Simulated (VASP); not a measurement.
OSZICAR of a VASP run on SiTe$_{2}$ (space group P-3m1):

File OSZICAR:
```
       N       E                     dE             d eps       ncg     rms          rms(c)
DAV:   1     0.275418956434E+03    0.27542E+03   -0.16615E+04  1328   0.352E+03
DAV:   2     0.294350963649E+02   -0.24598E+03   -0.24319E+03  1448   0.722E+02
DAV:   3    -0.997080618775E+01   -0.39406E+02   -0.39035E+02  1720   0.213E+02
DAV:   4    -0.115956619295E+02   -0.16249E+01   -0.16237E+01  1432   0.398E+01
DAV:   5    -0.116438393404E+02   -0.48177E-01   -0.48174E-01  1704   0.928E+00    0.880E+00
DAV:   6    -0.115872701151E+02    0.56569E-01   -0.14684E-01  1392   0.270E+00    0.477E+00
DAV:   7    -0.115734604931E+02    0.13810E-01   -0.69565E-02  1520   0.402E+00    0.744E-01
DAV:   8    -0.115738381282E+02   -0.37764E-03   -0.76517E-03  1632   0.987E-01    0.255E-01
DAV:   9    -0.115738897169E+02   -0.51589E-04   -0.48340E-04  1592   0.388E-01    0.982E-02
DAV:  10    -0.115739068068E+02   -0.17090E-04   -0.20080E-04  1456   0.331E-01    0.271E-02
DAV:  11    -0.115739141550E+02   -0.73482E-05   -0.24736E-05  1536   0.602E-02    0.904E-03
DAV:  12    -0.115739147755E+02   -0.62045E-06   -0.51859E-06  1392   0.309E-02
   1 F= -.11573915E+02 E0= -.11573482E+02  d E =-.129767E-02
```

### Question
Which electronic solver shows in the log?

### Answer
It is blocked Davidson (ALGO = Normal, or the opening steps of other solvers). The INCAR had ALGO = Normal.

### Question
Can the final energy be trusted as converged?

### Answer
Self-consistency was reached. It stopped with EDIFF = 1E-6, NELM = 100 (PBE GGA, plane waves, VASP's PBE PAW potentials (set 64)).

The structure comes from a computed database's SiTe2 entry (P-3m1); how it stands against other phases isn't given here. The cell was not relaxed at this level. The run is one of a series of settings (ENCUT = 800, POTCAR Si_sv_GW Te (PBE.64 set) against the base run), some of them coarse on purpose.
